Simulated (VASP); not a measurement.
BaTiO3 (tetragonal perovskite): the band gap from VASP (plane waves, PAW) at several levels of theory. Gaps are without spin-orbit coupling. Each level names its cell: its own relaxed one, PBE's, or the starting one. A gap is the smallest over the k-mesh and a band path; hybrids may have named points in place of the path, and GW has the mesh alone.

| level | band gap (eV) |
|---|---|
| LDA (own cell) | 1.75 |
| PBE (own cell) | 1.76 |
| PBEsol (own cell) | 1.77 |
| revPBE (own cell) | 1.77 |
| PW91 (own cell) | 1.76 |
| optB86b-vdW (own cell) | 1.77 |
| vdW-DF2 (own cell) | 1.69 |
| vdW-DF-cx (own cell) | 1.78 |
| TPSS (own cell) | 1.83 |
| MS2 (own cell) | 2.10 |

The cell of the LDA (own cell) run:

```
BaTiO3
1.0
    3.94086     0.00000     0.00000
    0.00000     3.94086     0.00000
    0.00000     0.00000     4.00432
Ba Ti O
1 1 3
Direct
  0.00000   0.00000   0.00040
  0.50000   0.50000   0.51438
  0.50000   0.50000   0.97755
  0.00000   0.50000   0.48584
  0.50000   0.00000   0.48584
```

Only levels that ran to the end are used. Left out are those held back, those with too coarse a band path, GW runs whose mesh misses a band edge, hybrids' fits of cells that aren't cubic and levels without matching references; a question may draw on a part of the rest.

The compound is BaTiO3 in the tetragonal perovskite structure.
